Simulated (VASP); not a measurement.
These are PBE GGA, VASP's PBE PAW potentials (set 64) (plane waves; VASP) values and carry that method's errors.

A VASP calculation is set up with these files.

File KPOINTS:
```
Automatic mesh
0
Gamma
11 11 6
0 0 0
```

INCAR:
```
! general
SYSTEM  = Tm
PREC    = Accurate
ENCUT   = 300
LREAL   = F
LASPH   = T

! electronic loop
EDIFF   = 1E-6
NELM    = 100
ALGO    = Normal
LMAXMIX = 6

! smearing
ISMEAR  = 1
SIGMA   = 0.1

! functional
GGA     = PE

! ions
ISIF    = 2

! output
LWAVE   = F
LCHARG  = F
```

**POSCAR**
```
Tm
1
    1.7841230000    -3.1452920000     0.0000000000
    1.7841230000     3.1452920000     0.0000000000
    0.0000000000     0.0000000000     5.4315560000
Tm
2
Direct
  0.3333330000   0.6666670000   0.2500000000
  0.6920190000   0.3586850000   0.7500000000
```

POTCAR, in this order: Tm_3 (PBE.64 set). Program: vasp_std.

Output of the run:

### OSZICAR
```
       N       E                     dE             d eps       ncg     rms          rms(c)
DAV:   1     0.433561607262E+02    0.43356E+02   -0.66277E+03  6472   0.904E+02
DAV:   2    -0.580481839772E+01   -0.49161E+02   -0.48084E+02  6836   0.302E+02
DAV:   3    -0.885582465884E+01   -0.30510E+01   -0.27738E+01 10492   0.473E+01
DAV:   4    -0.893097993886E+01   -0.75155E-01   -0.73096E-01  9909   0.610E+00
DAV:   5    -0.893207971351E+01   -0.10998E-02   -0.10915E-02  9229   0.673E-01    0.233E+01
DAV:   6    -0.892737414478E+01    0.47056E-02   -0.32921E-02  9725   0.213E+00    0.139E+01
DAV:   7    -0.894035605479E+01   -0.12982E-01   -0.58228E-02  9586   0.276E+00    0.377E-01
DAV:   8    -0.894009922985E+01    0.25682E-03   -0.33545E-03  8237   0.519E-01    0.894E-02
DAV:   9    -0.894011595579E+01   -0.16726E-04   -0.25237E-04 10441   0.166E-01    0.314E-02
DAV:  10    -0.894010885458E+01    0.71012E-05   -0.29585E-05  8976   0.494E-02    0.403E-02
DAV:  11    -0.894010952251E+01   -0.66793E-06   -0.33175E-06  7039   0.176E-02
   1 F= -.89401095E+01 E0= -.89405568E+01  d E =0.134183E-02
```

File OUTCAR:
```
------------------------ aborting loop because EDIFF is reached ----------------------------------------
  FORCE on cell =-STRESS in cart. coord.  units (eV):
  Direction    XX          YY          ZZ          XY          YZ          ZX
  --------------------------------------------------------------------------------------
  Total       -0.1486727     -0.6083031      0.4086921     -0.1486125      0.0000000      0.0000000
  in kB       -3.9075244    -15.9878691     10.7415468     -3.9059442      0.0000000      0.0000000
  external PRESSURE =      -3.0512823 kB  Pullay stress =       0.0000000 kB
  volume of cell :       60.96
      direct lattice vectors                 reciprocal lattice vectors
     1.784123000 -3.145292000  0.000000000     0.280249736 -0.158967752  0.000000000
     1.784123000  3.145292000  0.000000000     0.280249736  0.158967752  0.000000000
     0.000000000  0.000000000  5.431556000     0.000000000  0.000000000  0.184109305
 POSITION                                       TOTAL-FORCE (eV/Angst)
 -----------------------------------------------------------------------------------
      1.78412      1.04843      1.35789         0.155014     -0.035631     -0.000000
      1.87459     -1.04843      4.07367        -0.155014      0.035631      0.000000
 -----------------------------------------------------------------------------------
    total drift:                               -0.000000     -0.000000      0.000000
  FREE ENERGIE OF THE ION-ELECTRON SYSTEM (eV)
  ---------------------------------------------------
  free  energy   TOTEN  =        -8.9401095225 eV

  energy  without entropy=       -8.9414513518  energy(sigma->0) =       -8.94055680
```
(Selected blocks of OUTCAR.)

The 4f electrons are frozen in the core of the lanthanide potential, so 4f levels and their magnetism are missing. Stress from a plane-wave basis carries a Pulay error where the cut-off is too low, which pulls relaxed volumes low.

The compound is Tm in the hcp structure. The cell was not relaxed at this level. It is slightly strained away from hexagonal (the in-plane angle is 120.87°), and atoms are displaced from their ideal sites. The run is one of a series of settings (ENCUT = 300 against the base run), some of them coarse on purpose.
